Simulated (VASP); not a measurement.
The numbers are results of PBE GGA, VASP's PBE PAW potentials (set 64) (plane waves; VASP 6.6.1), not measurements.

A VASP calculation is set up with these files.

File KPOINTS:
```
Automatic mesh
0
Gamma
1 1 1
0 0 0
```

### POSCAR
```
In32P31Se
1
   11.9995217336     0.0000000000     0.0000000000
    0.0000000000    11.9995217336    -0.0000000000
   -0.0000000000    -0.0000000000    11.9995217336
In P Se
32 31 1
Direct
  0.5000000000   0.0000000000   0.0000000000
  0.7500000000   0.2500000000   0.0000000000
  0.7500000000   0.0000000000   0.2500000000
  0.0000000000   0.0000000000   0.0000000000
  0.2500000000   0.2500000000   0.0000000000
  0.5000000000   0.5000000000   0.0000000000
  0.7500000000   0.7500000000   0.0000000000
  0.2500000000   0.0000000000   0.2500000000
  0.5017240000   0.2541880000   0.2511650000
  0.7457810000   0.4963570000   0.2505820000
  0.5000000000   0.0000000000   0.5000000000
  0.7463780000   0.2481440000   0.4964710000
  0.7500000000   0.0000000000   0.7500000000
  0.0000000000   0.5000000000   0.0000000000
  0.2500000000   0.7500000000   0.0000000000
  0.0000000000   0.2500000000   0.2500000000
  0.2500000000   0.5000000000   0.2500000000
  0.5000000000   0.7500000000   0.2500000000
  0.0000000000   0.0000000000   0.5000000000
  0.2500000000   0.2500000000   0.5000000000
  0.4982190000   0.5003390000   0.4967140000
  0.7500000000   0.7500000000   0.5000000000
  0.2500000000   0.0000000000   0.7500000000
  0.5000000000   0.2500000000   0.7500000000
  0.7500000000   0.5000000000   0.7500000000
  0.0000000000   0.7500000000   0.2500000000
  0.0000000000   0.5000000000   0.5000000000
  0.2500000000   0.7500000000   0.5000000000
  0.0000000000   0.2500000000   0.7500000000
  0.2500000000   0.5000000000   0.7500000000
  0.5000000000   0.7500000000   0.7500000000
  0.0000000000   0.7500000000   0.7500000000
  0.6250000000   0.1250000000   0.1250000000
  0.8750000000   0.3750000000   0.1250000000
  0.8750000000   0.1250000000   0.3750000000
  0.1250000000   0.1250000000   0.1250000000
  0.3750000000   0.3750000000   0.1250000000
  0.6250000000   0.6250000000   0.1250000000
  0.8750000000   0.8750000000   0.1250000000
  0.3750000000   0.1250000000   0.3750000000
  0.8750000000   0.6250000000   0.3750000000
  0.6250000000   0.1250000000   0.6250000000
  0.8750000000   0.3750000000   0.6250000000
  0.8750000000   0.1250000000   0.8750000000
  0.1250000000   0.6250000000   0.1250000000
  0.3750000000   0.8750000000   0.1250000000
  0.1250000000   0.3750000000   0.3750000000
  0.3750000000   0.6250000000   0.3750000000
  0.6250000000   0.8750000000   0.3750000000
  0.1250000000   0.1250000000   0.6250000000
  0.3750000000   0.3750000000   0.6250000000
  0.6250000000   0.6250000000   0.6250000000
  0.8750000000   0.8750000000   0.6250000000
  0.3750000000   0.1250000000   0.8750000000
  0.6250000000   0.3750000000   0.8750000000
  0.8750000000   0.6250000000   0.8750000000
  0.1250000000   0.8750000000   0.3750000000
  0.1250000000   0.6250000000   0.6250000000
  0.3750000000   0.8750000000   0.6250000000
  0.1250000000   0.3750000000   0.8750000000
  0.3750000000   0.6250000000   0.8750000000
  0.6250000000   0.8750000000   0.8750000000
  0.1250000000   0.8750000000   0.8750000000
  0.6208970000   0.3719300000   0.3762380000
```

**INCAR**
```
# general
SYSTEM  = In32P31Se
PREC    = Normal
ENCUT   = 400
LREAL   = Auto
LASPH   = .True.
ISYM    = 0
NELECT  = 259.0

# electronic loop
EDIFF   = 1E-5
NELM    = 100
NELMIN  = 4
ALGO    = Fast
LMAXMIX = 4

# smearing
ISMEAR  = 0
SIGMA   = 0.05

# functional
GGA     = PE

# spin
ISPIN   = 2
MAGMOM  = 64*0.0156
NUPDOWN = 1

# ions
IBRION  = 2
NSW     = 60
ISIF    = 2
EDIFFG  = -0.03

# output
LWAVE   = .False.
LCHARG  = .False.
LORBIT  = 10
```

POTCAR, in this order: In P Se (PBE.64 set). Program: vasp_gam.

Output of the run:

### OSZICAR
```
...
RMM:   5    -0.254227196169E+03   -0.19528E-03   -0.21782E-03   705   0.738E-02    0.645E-02
RMM:   6    -0.254227193775E+03    0.23938E-05   -0.47642E-04   687   0.344E-02    0.400E-02
RMM:   7    -0.254227203202E+03   -0.94271E-05   -0.21716E-04   633   0.206E-02    0.122E-02
RMM:   8    -0.254227202404E+03    0.79754E-06   -0.31602E-05   456   0.104E-02
   3 F= -.25422720E+03 E0= -.25422228E+03  d E =-.648436E+00  mag=     1.0000
       N       E                     dE             d eps       ncg     rms          rms(c)
DAV:   1    -0.254227834806E+03   -0.63160E-03   -0.15682E-02   768   0.208E-01    0.816E-02
RMM:   2    -0.254227861657E+03   -0.26851E-04   -0.13934E-03   643   0.600E-02    0.298E-02
RMM:   3    -0.254227865917E+03   -0.42595E-05   -0.26442E-04   642   0.263E-02    0.227E-02
RMM:   4    -0.254227862362E+03    0.35551E-05   -0.39113E-05   461   0.107E-02
   4 F= -.25422786E+03 E0= -.25422302E+03  d E =-.649096E+00  mag=     1.0000
       N       E                     dE             d eps       ncg     rms          rms(c)
DAV:   1    -0.254264784249E+03   -0.36918E-01   -0.14570E+00   688   0.203E+00    0.704E-01
RMM:   2    -0.254272825827E+03   -0.80416E-02   -0.10196E-01   648   0.633E-01    0.163E-01
RMM:   3    -0.254274374336E+03   -0.15485E-02   -0.18929E-02   677   0.291E-01    0.144E-01
RMM:   4    -0.254274268190E+03    0.10615E-03   -0.25451E-03   659   0.122E-01    0.810E-02
RMM:   5    -0.254274271691E+03   -0.35012E-05   -0.95954E-04   655   0.634E-02    0.270E-02
RMM:   6    -0.254274279816E+03   -0.81251E-05   -0.21785E-04   689   0.304E-02    0.268E-02
RMM:   7    -0.254274281239E+03   -0.14230E-05   -0.59966E-05   564   0.138E-02
   5 F= -.25427428E+03 E0= -.25426949E+03  d E =-.464189E-01  mag=     1.0000
       N       E                     dE             d eps       ncg     rms          rms(c)
DAV:   1    -0.254281566416E+03   -0.72866E-02   -0.11984E+00   684   0.184E+00    0.640E-01
RMM:   2    -0.254288191534E+03   -0.66251E-02   -0.84022E-02   648   0.572E-01    0.149E-01
RMM:   3    -0.254289509077E+03   -0.13175E-02   -0.15808E-02   678   0.264E-01    0.130E-01
RMM:   4    -0.254289428384E+03    0.80693E-04   -0.21165E-03   661   0.111E-01    0.743E-02
RMM:   5    -0.254289431290E+03   -0.29060E-05   -0.80272E-04   654   0.578E-02    0.250E-02
RMM:   6    -0.254289437571E+03   -0.62815E-05   -0.18174E-04   686   0.278E-02    0.245E-02
RMM:   7    -0.254289438443E+03   -0.87139E-06   -0.50015E-05   526   0.123E-02
   6 F= -.25428944E+03 E0= -.25428469E+03  d E =-.615761E-01  mag=     1.0000
       N       E                     dE             d eps       ncg     rms          rms(c)
DAV:   1    -0.254289508875E+03   -0.71304E-04   -0.11064E-02   784   0.176E-01    0.643E-02
RMM:   2    -0.254289568646E+03   -0.59771E-04   -0.77587E-04   646   0.550E-02    0.155E-02
RMM:   3    -0.254289583271E+03   -0.14624E-04   -0.16095E-04   654   0.261E-02    0.127E-02
RMM:   4    -0.254289583196E+03    0.74901E-07   -0.21516E-05   419   0.110E-02
   7 F= -.25428958E+03 E0= -.25428484E+03  d E =-.617208E-01  mag=     1.0000
       N       E                     dE             d eps       ncg     rms          rms(c)
DAV:   1    -0.254297168684E+03   -0.75854E-02   -0.19752E-01   704   0.785E-01    0.284E-01
RMM:   2    -0.254298162870E+03   -0.99419E-03   -0.15884E-02   649   0.254E-01    0.787E-02
RMM:   3    -0.254298439230E+03   -0.27636E-03   -0.37646E-03   722   0.119E-01    0.675E-02
RMM:   4    -0.254298391569E+03    0.47661E-04   -0.37340E-04   654   0.459E-02    0.387E-02
RMM:   5    -0.254298396208E+03   -0.46390E-05   -0.28882E-04   654   0.299E-02    0.166E-02
RMM:   6    -0.254298391950E+03    0.42575E-05   -0.36806E-05   487   0.138E-02
   8 F= -.25429839E+03 E0= -.25429328E+03  d E =-.880875E-02  mag=     1.0000
       N       E                     dE             d eps       ncg     rms          rms(c)
DAV:   1    -0.254299922624E+03   -0.15264E-02   -0.96100E-02   712   0.549E-01    0.203E-01
RMM:   2    -0.254300424870E+03   -0.50225E-03   -0.82110E-03   648   0.181E-01    0.561E-02
RMM:   3    -0.254300582319E+03   -0.15745E-03   -0.20171E-03   728   0.854E-02    0.490E-02
RMM:   4    -0.254300556422E+03    0.25897E-04   -0.19109E-04   654   0.325E-02    0.278E-02
RMM:   5    -0.254300561175E+03   -0.47532E-05   -0.16437E-04   654   0.220E-02    0.129E-02
RMM:   6    -0.254300558539E+03    0.26366E-05   -0.19870E-05   394   0.103E-02
   9 F= -.25430056E+03 E0= -.25429517E+03  d E =-.109753E-01  mag=     1.0000
       N       E                     dE             d eps       ncg     rms          rms(c)
DAV:   1    -0.254300562902E+03   -0.17265E-05   -0.26610E-03   782   0.925E-02    0.379E-02
RMM:   2    -0.254300575561E+03   -0.12659E-04   -0.28585E-04   648   0.324E-02    0.109E-02
RMM:   3    -0.254300582661E+03   -0.71004E-05   -0.82615E-05   622   0.160E-02    0.867E-03
RMM:   4    -0.254300581948E+03    0.71315E-06   -0.69647E-06   379   0.612E-03
  10 F= -.25430058E+03 E0= -.25429515E+03  d E =-.109988E-01  mag=     1.0000
       N       E                     dE             d eps       ncg     rms          rms(c)
DAV:   1    -0.254302171101E+03   -0.15884E-02   -0.12930E-01   676   0.631E-01    0.211E-01
RMM:   2    -0.254302906462E+03   -0.73536E-03   -0.92574E-03   648   0.195E-01    0.471E-02
RMM:   3    -0.254303081918E+03   -0.17546E-03   -0.19315E-03   701   0.918E-02    0.493E-02
RMM:   4    -0.254303073703E+03    0.82153E-05   -0.22415E-04   662   0.367E-02    0.339E-02
RMM:   5    -0.254303069856E+03    0.38468E-05   -0.16964E-04   652   0.228E-02    0.107E-02
RMM:   6    -0.254303068006E+03    0.18498E-05   -0.21128E-05   414   0.107E-02
  11 F= -.25430307E+03 E0= -.25429769E+03  d E =-.248606E-02  mag=     1.0000
       N       E                     dE             d eps       ncg     rms          rms(c)
DAV:   1    -0.254303060050E+03    0.98059E-05   -0.34792E-02   718   0.328E-01    0.112E-01
RMM:   2    -0.254303262484E+03   -0.20243E-03   -0.26303E-03   648   0.103E-01    0.258E-02
RMM:   3    -0.254303319333E+03   -0.56849E-04   -0.59867E-04   713   0.493E-02    0.279E-02
RMM:   4    -0.254303317293E+03    0.20398E-05   -0.61479E-05   566   0.193E-02
  12 F= -.25430332E+03 E0= -.25429795E+03  d E =-.273535E-02  mag=     1.0000
       N       E                     dE             d eps       ncg     rms          rms(c)
DAV:   1    -0.254303694626E+03   -0.37529E-03   -0.10102E-01   668   0.554E-01    0.188E-01
RMM:   2    -0.254304264162E+03   -0.56954E-03   -0.71282E-03   648   0.170E-01    0.420E-02
RMM:   3    -0.254304383961E+03   -0.11980E-03   -0.13424E-03   674   0.801E-02    0.388E-02
RMM:   4    -0.254304383362E+03    0.59870E-06   -0.19541E-04   670   0.342E-02    0.269E-02
RMM:   5    -0.254304381672E+03    0.16904E-05   -0.88952E-05   636   0.183E-02
  13 F= -.25430438E+03 E0= -.25429916E+03  d E =-.106438E-02  mag=     1.0000
       N       E                     dE             d eps       ncg     rms          rms(c)
DAV:   1    -0.254304382022E+03    0.13403E-05   -0.23111E-05   576   0.102E-02    0.649E-03
RMM:   2    -0.254304381791E+03    0.23097E-06   -0.34278E-06   377   0.388E-03    0.356E-03
RMM:   3    -0.254304381749E+03    0.41609E-07   -0.13300E-06   267   0.227E-03    0.122E-03
RMM:   4    -0.254304381781E+03   -0.31239E-07   -0.16174E-07   136   0.167E-03
  14 F= -.25430438E+03 E0= -.25429916E+03  d E =-.106449E-02  mag=     1.0000
       N       E                     dE             d eps       ncg     rms          rms(c)
DAV:   1    -0.254304823896E+03   -0.44215E-03   -0.43551E-02   652   0.366E-01    0.119E-01
RMM:   2    -0.254305061532E+03   -0.23764E-03   -0.29431E-03   648   0.110E-01    0.260E-02
RMM:   3    -0.254305114133E+03   -0.52601E-04   -0.56940E-04   676   0.516E-02    0.268E-02
RMM:   4    -0.254305112417E+03    0.17162E-05   -0.77595E-05   633   0.218E-02
  15 F= -.25430511E+03 E0= -.25429985E+03  d E =-.730636E-03  mag=     1.0000
```

File OUTCAR:
```
------------------------ aborting loop because EDIFF is reached ----------------------------------------
  FORCE on cell =-STRESS in cart. coord.  units (eV):
  Direction    XX          YY          ZZ          XY          YZ          ZX
  --------------------------------------------------------------------------------------
  Total       34.8658767     34.8716236     34.8649324      0.0404861     -0.0904014     -0.0145534
  in kB       32.3310168     32.3363458     32.3301410      0.0375427     -0.0838290     -0.0134953
  external PRESSURE =      32.3325012 kB  Pullay stress =       0.0000000 kB
  volume of cell :     1727.79
      direct lattice vectors                 reciprocal lattice vectors
    11.999521734  0.000000000  0.000000000     0.083336655  0.000000000  0.000000000
     0.000000000 11.999521734  0.000000000     0.000000000  0.083336655  0.000000000
     0.000000000  0.000000000 11.999521734     0.000000000  0.000000000  0.083336655
  FREE ENERGIE OF THE ION-ELECTRON SYSTEM (eV)
  ---------------------------------------------------
  free  energy   TOTEN  =      -254.3051124167 eV

  energy  without entropy=     -254.2945862918  energy(sigma->0) =     -254.29984935

 total charge

# of ion       s       p       d       tot
------------------------------------------
    1        1.192   1.375   0.219   2.787
    2        1.193   1.367   0.217   2.777
    3        1.193   1.367   0.217   2.777
    4        1.191   1.367   0.217   2.774
    5        1.192   1.375   0.219   2.786
    6        1.192   1.367   0.217   2.776
    7        1.192   1.376   0.219   2.787
    8        1.192   1.374   0.219   2.786
    9        1.202   1.324   0.213   2.738
   10        1.202   1.323   0.213   2.737
   11        1.193   1.367   0.217   2.777
   12        1.202   1.324   0.213   2.738
   13        1.192   1.374   0.219   2.785
   14        1.192   1.376   0.219   2.787
   15        1.191   1.367   0.217   2.775
   16        1.193   1.368   0.217   2.778
   17        1.193   1.366   0.217   2.776
   18        1.193   1.366   0.217   2.775
   19        1.192   1.376   0.219   2.787
   20        1.193   1.367   0.217   2.777
   21        1.202   1.324   0.213   2.739
   22        1.193   1.367   0.217   2.777
   23        1.191   1.366   0.217   2.775
   24        1.193   1.368   0.217   2.778
   25        1.193   1.368   0.217   2.778
   26        1.192   1.377   0.220   2.788
   27        1.192   1.368   0.217   2.777
   28        1.192   1.374   0.219   2.786
   29        1.192   1.376   0.219   2.787
   30        1.192   1.374   0.219   2.785
   31        1.192   1.375   0.219   2.786
   32        1.191   1.366   0.217   2.774
   33        1.044   1.475   0.000   2.518
   34        1.043   1.475   0.000   2.519
   35        1.043   1.475   0.000   2.519
   36        1.043   1.475   0.000   2.518
   37        1.043   1.475   0.000   2.518
   38        1.043   1.475   0.000   2.518
   39        1.043   1.475   0.000   2.518
   40        1.043   1.475   0.000   2.518
   41        1.043   1.475   0.000   2.518
   42        1.043   1.475   0.000   2.519
   43        1.043   1.475   0.000   2.518
   44        1.043   1.475   0.000   2.518
   45        1.043   1.475   0.000   2.518
   46        1.043   1.475   0.000   2.518
   47        1.051   1.473   0.000   2.524
   48        1.044   1.475   0.000   2.518
   49        1.051   1.473   0.000   2.524
   50        1.043   1.475   0.000   2.518
   51        1.044   1.475   0.000   2.519
   52        1.043   1.475   0.000   2.519
   53        1.043   1.475   0.000   2.518
   54        1.043   1.475   0.000   2.518
   55        1.051   1.473   0.000   2.524
   56        1.043   1.475   0.000   2.518
   57        1.056   1.469   0.000   2.525
   58        1.043   1.475   0.000   2.518
   59        1.043   1.475   0.000   2.518
   60        1.056   1.469   0.000   2.525
   61        1.043   1.475   0.000   2.518
   62        1.056   1.468   0.000   2.525
   63        1.051   1.471   0.000   2.522
   64        1.481   2.363   0.014   3.858
--------------------------------------------------
tot         72.078  91.728   6.969 170.774

 magnetization (x)

# of ion       s       p       d       tot
------------------------------------------
    1        0.007   0.004   0.001   0.012
    2        0.011   0.001   0.000   0.012
    3        0.011   0.001   0.000   0.012
    4        0.008   0.001   0.000   0.009
    5        0.007   0.004   0.001   0.013
    6        0.011   0.001   0.000   0.012
    7        0.007   0.004   0.001   0.013
    8        0.007   0.004   0.001   0.013
    9        0.010   0.020   0.000   0.030
   10        0.011   0.020   0.000   0.031
   11        0.011   0.001   0.000   0.012
   12        0.010   0.020   0.000   0.031
   13        0.007   0.004   0.001   0.013
   14        0.007   0.004   0.001   0.012
   15        0.008   0.001   0.000   0.010
   16        0.011   0.001   0.000   0.012
   17        0.011   0.001   0.000   0.012
...
```
(Selected blocks of OUTCAR.)

File CONTCAR:
```
In32P31Se
   1.00000000000000
    11.9995217336000000    0.0000000000000000    0.0000000000000000
     0.0000000000000000   11.9995217336000000    0.0000000000000000
     0.0000000000000000    0.0000000000000000   11.9995217336000000
  In              P               Se
    32    31     1
Direct
     0.4997003074522006    0.9995387584595964    0.9994302375094255
     0.7500579421889073    0.2499859555683107    0.9987818025757620
     0.7500318482977033    0.9988014072142725    0.2499191060234047
     0.0001213110674403    0.9998466455766806    0.9998668806837310
     0.2491447627080942    0.2498975140775427    0.9992346101833579
     0.4998615943584124    0.5001212737167350    0.9986973099907565
     0.7502999182974558    0.7502706394467480    0.9994108733959094
     0.2492374278766347    0.9992936575338894    0.2498854947592360
     0.4920950412361950    0.2423060242506103    0.2421150297002079
     0.7568005649778125    0.5068704715331627    0.2426433170002043
     0.4998805903650516    0.9988049678558221    0.5000207867652585
     0.7569387147192843    0.2419250269456273    0.5071416896398137
     0.7501599874690006    0.9990780284848289    0.7507472185434172
     0.0002112703505067    0.5004018292228624    0.9994823169343059
     0.2497382830185065    0.7503224280524655    0.9998301765984901
     0.0010834383040115    0.2499809597612946    0.2498833633209317
     0.2486283323456392    0.5001012067555841    0.2499032254398973
     0.4999118603306311    0.7512157666588570    0.2499294446039774
     0.0005175798253277    0.9993593933858741    0.5002300813278386
     0.2488180749769554    0.2498888967660668    0.4999866152597894
     0.4917054233920148    0.5078759135769075    0.5078567313144424
     0.7499612828771729    0.7510122105599307    0.4998748785767956
     0.2497855590493473    0.9998671511409255    0.7501324854653039
     0.4999164713618552    0.2499994957821504    0.7510910494709381
     0.7498510638145690    0.4997792299183101    0.7508161646781221
     0.0001261505501508    0.7503918789352768    0.2497013747620767
     0.0008184405363667    0.4997881938546719    0.4999119587725520
     0.2489112613512173    0.7506788251388826    0.5001093100437173
     0.0004597254884852    0.2498033881201789    0.7504650867932707
     0.2489633410036254    0.5002192052886628    0.7506432961418377
     0.4997701917787994    0.7506144670141058    0.7505064241686649
     0.0001000378457241    0.7500525260960491    0.7500425567331105
     0.6259029940459294    0.1238848234104454    0.1238483697827207
     0.8760418589697100    0.3740342106433496    0.1238627397551862
     0.8761367764715977    0.1237562595279429    0.3739473801494541
     0.1253849562944760    0.1248126469666244    0.1247773245328020
     0.3737231585301687    0.3759783791821196    0.1237296919370998
     0.6239948061534266    0.6260276730634506    0.1238310603022539
     0.8751651603463426    0.8745184129582296    0.1246294840599599
     0.3738340346985291    0.1238004207812082    0.3758701742257737
     0.8757150034426547    0.6257316242152642    0.3757411269851729
     0.6239146648631092    0.1236363904509812    0.6262428591407748
     0.8757572563775059    0.3754904063857585    0.6257540188200325
     0.8752138353997146    0.1246434688914190    0.8744828618493184
     0.1244315600933682    0.6253360381412520    0.1246668131376707
     0.3746820988580821    0.8754998927784080    0.1247229221236872
     0.1249937944374338    0.3749339679574796    0.3749459425836806
     0.3736646865404605    0.6262446946342158    0.3740045734204613
     0.6249739143036548    0.8750401016566397    0.3749512597288397
     0.1245440897438879    0.1247382425529270    0.6252136872838990
     0.3736813667201145    0.3740397202398573    0.6262817696996418
     0.6256911248478945    0.6261030592325927    0.6261191468086078
     0.8750711347131384    0.8752493085598850    0.6250646104169483
     0.3747203891124851    0.1249665508181888    0.8753054745027580
     0.6249636013312861    0.3749913356045830    0.8750094030640533
     0.8749859159202622    0.6250430965130275    0.8749322115120018
     0.1244606088054477    0.8748385012083278    0.3748087059557418
     0.1249999389752689    0.6250088191682889    0.6249313012889133
     0.3745484343593570    0.8745149500117517    0.6251470169295511
     0.1244776173743626    0.3750799726598289    0.8750260644676062
     0.3745663715031171    0.6252926655497995    0.8744820279027854
     0.6248556306963911    0.8747987268442396    0.8753264053866079
     0.1249234130078244    0.8749969966667839    0.8749377728027349
     0.6243710038479013    0.3748333060322488    0.3752849022667141
```

The cell is charged, with a uniform compensating background, and the printed energy and pressure aren't corrected for it. The supercell is sampled at Γ alone, which is coarse: total energies, pressure and levels can be off, energies of defects by several tenths of an eV.

The cell is a supercell with a defect, built from InP (zinc blende): Se_P, charge -2. Se on a P site is a donor, so its own extra electron and the two added ones fill conduction-band states, and the spin is spread over the In atoms of the whole cell. This is not a -2 state bound at the defect.
